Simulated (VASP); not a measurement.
Calculation: PBE GGA, VASP's PBE PAW potentials (set 64) (plane waves; VASP 6.6.1).

Input for VASP

**POSCAR**
```
AlB2
1
    1.5031607221    -2.6035502790    -0.0000000000
    1.5031607221     2.6035502790     0.0000000000
    0.0000000000     0.0000000000     3.2922172008
Al B
1 2
Direct
  0.0000000000   1.0000000000   0.0000000000
  0.3333330000   0.6666670000   0.5000000000
  0.6666670000   0.3333330000   0.5000000000
```

File KPOINTS:
```
k-points along high-symmetry lines
10
Line-mode
Reciprocal
  0.000000   0.000000   0.000000 ! GAMMA
  0.000000   0.500000   0.000000 ! M

  0.000000   0.500000   0.000000 ! M
 -0.333333   0.666667   0.000000 ! K

 -0.333333   0.666667   0.000000 ! K
  0.000000   0.000000   0.000000 ! GAMMA

  0.000000   0.000000   0.000000 ! GAMMA
  0.000000   0.000000   0.500000 ! A

  0.000000   0.000000   0.500000 ! A
  0.000000   0.500000   0.500000 ! L

  0.000000   0.500000   0.500000 ! L
 -0.333333   0.666667   0.500000 ! H

 -0.333333   0.666667   0.500000 ! H
  0.000000   0.000000   0.500000 ! A

  0.000000   0.500000   0.500000 ! L
  0.000000   0.500000   0.000000 ! M

 -0.333333   0.666667   0.500000 ! H
 -0.333333   0.666667   0.000000 ! K
```

INCAR:
```
SYSTEM=AlB2
PREC=Accurate; ENCUT=520; LREAL=.FALSE.
LASPH=.TRUE.; ICHARG=11
EDIFF=1E-7; NELM=100; ALGO=Normal
ISMEAR=0; SIGMA=0.05
GGA=PE
LWAVE=.FALSE.; LCHARG=.FALSE.; LORBIT=11
```

POTCAR, in this order: Al B (PBE.64 set). Program: vasp_std. Read from the step before: CHGCAR.

The run wrote:

File OSZICAR:
```
       N       E                     dE             d eps       ncg     rms          rms(c)
DAV:   1     0.772747694293E+01    0.77275E+01   -0.37942E+03  1480   0.867E+02
DAV:   2    -0.158044467080E+02   -0.23532E+02   -0.21641E+02  2024   0.115E+02
DAV:   3    -0.161293119245E+02   -0.32487E+00   -0.29526E+00  1864   0.159E+01
DAV:   4    -0.161316307020E+02   -0.23188E-02   -0.23145E-02  2280   0.866E-01
DAV:   5    -0.161316369520E+02   -0.62500E-05   -0.62499E-05  1952   0.367E-02
DAV:   6    -0.161316369818E+02   -0.29804E-07   -0.29161E-07  2248   0.272E-03
   1 F= -.16131637E+02 E0= -.16131209E+02  d E =-.855088E-03
```

### OUTCAR
```
 val. band max:        9.4633281263   @ k =  -0.0741   0.1481   0.0000

 cond. band min:       9.4971443516   @ k =  -0.2593   0.5185   0.5000



 k-point     1 :       0.0000    0.0000    0.0000
  band No.  band energies     occupation
      1      -5.7511      2.00000
      2       4.7374      2.00000
      3       8.4223      2.00000
      4       8.4224      2.00000
      5       9.1829      2.00000
      6      13.4125      0.00000
      7      13.4126      0.00000
      8      16.9259      0.00000

 k-point     2 :       0.0000    0.0556    0.0000
  band No.  band energies     occupation
      1      -5.6934      2.00000
      2       4.7964      2.00000
      3       8.0800      2.00000
      4       8.2395      2.00000
      5       9.2311      2.00000
      6      13.3691      0.00000
      7      13.7070      0.00000
      8      17.0246      0.00000

 k-point     3 :       0.0000    0.1111    0.0000
  band No.  band energies     occupation
      1      -5.5202      2.00000
      2       4.9734      2.00000
      3       7.1966      2.00000
      4       7.7944      2.00000
      5       9.3831      1.98706
      6      13.2028      0.00000
      7      14.4837      0.00000
      8      17.2750      0.00000

 k-point     4 :       0.0000    0.1667    0.0000
  band No.  band energies     occupation
      1      -5.2323      2.00000
      2       5.2670      2.00000
      3       6.0272      2.00000
      4       7.2547      2.00000
      5       9.6377      0.00000
      6      12.9254      0.00000
      7      15.5627      0.00000
      8      17.3984      0.00000

 k-point     5 :       0.0000    0.2222    0.0000
  band No.  band energies     occupation
      1      -4.8306      2.00000
      2       4.7472      2.00000
      3       5.6750      2.00000
      4       6.7256      2.00000
      5       9.9872      0.00000
      6      12.6109      0.00000
      7      16.1776      0.00000
      8      16.8097      0.00000
...
```

The density is held fixed in this step, so its total energy and stress have no physical meaning.

The compound is AlB2 in the AlB2 type structure. It was relaxed first. The electron count is odd and the run is not spin-polarised, which forces a metal.
